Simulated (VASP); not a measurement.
Level of theory: PBE GGA with D3 dispersion (zero damping), VASP's PBE PAW potentials (set 64) (plane waves; VASP).

VASP ran on this input.

KPOINTS:
```
Automatic mesh
0
Gamma
9 9 9
0 0 0
```

POSCAR:
```
YN
1
    0.0000000000     2.4351069394     2.4351069394
    2.4351069394     0.0000000000     2.4351069394
    2.4351069394     2.4351069394     0.0000000000
Y N
1 1
Direct
  0.0000000000   0.0000000000   0.0000000000
  0.5000000000   0.5000000000   0.5000000000
```

### INCAR
```
SYSTEM = YN
PREC = Accurate
ENCUT = 520
EDIFF = 1E-7
NELM = 100
ALGO = Normal
LREAL = .FALSE.
LASPH = .TRUE.
ISMEAR = 0
SIGMA = 0.05
GGA = PE
IVDW = 11
LMAXMIX = 4
LWAVE = .FALSE.
LCHARG = .FALSE.
ISIF = 2
```

POTCAR, in this order: Y_sv N (PBE.64 set). Program: vasp_std.

Output

OSZICAR:
```
       N       E                     dE             d eps       ncg     rms          rms(c)
DAV:   1     0.568979527052E+02    0.56898E+02   -0.88419E+03   848   0.134E+03
DAV:   2    -0.185175074473E+02   -0.75415E+02   -0.69987E+02  1108   0.261E+02
DAV:   3    -0.218032572041E+02   -0.32857E+01   -0.32606E+01  1084   0.480E+01
DAV:   4    -0.219132764462E+02   -0.11002E+00   -0.10993E+00  1132   0.785E+00
DAV:   5    -0.219147599308E+02   -0.14835E-02   -0.14833E-02  1032   0.794E-01    0.321E+01
DAV:   6    -0.183954224782E+02    0.35193E+01   -0.17944E+01   992   0.309E+01    0.330E+01
DAV:   7    -0.182402097353E+02    0.15521E+00   -0.13294E+00  1032   0.875E+00    0.244E+01
DAV:   8    -0.182323231667E+02    0.78866E-02   -0.26829E-01  1052   0.491E+00    0.865E+00
DAV:   9    -0.182210046970E+02    0.11318E-01   -0.45321E-02  1060   0.179E+00    0.713E-01
DAV:  10    -0.182211271044E+02   -0.12241E-03   -0.66339E-04  1048   0.267E-01    0.611E-01
DAV:  11    -0.182213191866E+02   -0.19208E-03   -0.82844E-04   952   0.321E-01    0.909E-02
DAV:  12    -0.182213125577E+02    0.66289E-05   -0.84827E-05   980   0.843E-02    0.121E-01
DAV:  13    -0.182213117642E+02    0.79348E-06   -0.41341E-06  1120   0.194E-02    0.325E-02
DAV:  14    -0.182213114286E+02    0.33560E-06   -0.59739E-07  1036   0.745E-03    0.131E-02
DAV:  15    -0.182213111195E+02    0.30915E-06   -0.29150E-07   940   0.559E-03    0.536E-04
DAV:  16    -0.182213110960E+02    0.23510E-07   -0.50303E-09   452   0.763E-04
   1 F= -.18701793E+02 E0= -.18701792E+02  d E =-.181964E-05
```

### OUTCAR
```
------------------------ aborting loop because EDIFF is reached ----------------------------------------
 Edisp (eV)   -0.48048
  FORCE on cell =-STRESS in cart. coord.  units (eV):
  Direction    XX          YY          ZZ          XY          YZ          ZX
  --------------------------------------------------------------------------------------
  Total      -0.00406    -0.00406    -0.00406     0.00000     0.00000     0.00000
  in kB      -0.22547    -0.22547    -0.22547     0.00000     0.00000     0.00000
  external pressure =       -0.23 kB  Pullay stress =        0.00 kB
  volume of cell :       28.88
      direct lattice vectors                 reciprocal lattice vectors
     0.000000000  2.435106939  2.435106939    -0.205329791  0.205329791  0.205329791
     2.435106939  0.000000000  2.435106939     0.205329791 -0.205329791  0.205329791
     2.435106939  2.435106939  0.000000000     0.205329791  0.205329791 -0.205329791
 POSITION                                       TOTAL-FORCE (eV/Angst)
 -----------------------------------------------------------------------------------
      0.00000      0.00000      0.00000        -0.000000     -0.000000     -0.000000
      2.43511      2.43511      2.43511         0.000000      0.000000      0.000000
 -----------------------------------------------------------------------------------
    total drift:                                0.000000      0.000000      0.000000
  FREE ENERGIE OF THE ION-ELECTRON SYSTEM (eV)
  ---------------------------------------------------
  free  energy   TOTEN  =       -18.7017927696 eV

  energy  without entropy=      -18.7017909500  energy(sigma->0) =      -18.70179186
```
(Selected blocks of OUTCAR.)

The compound is YN in the rock salt structure. It was relaxed first.
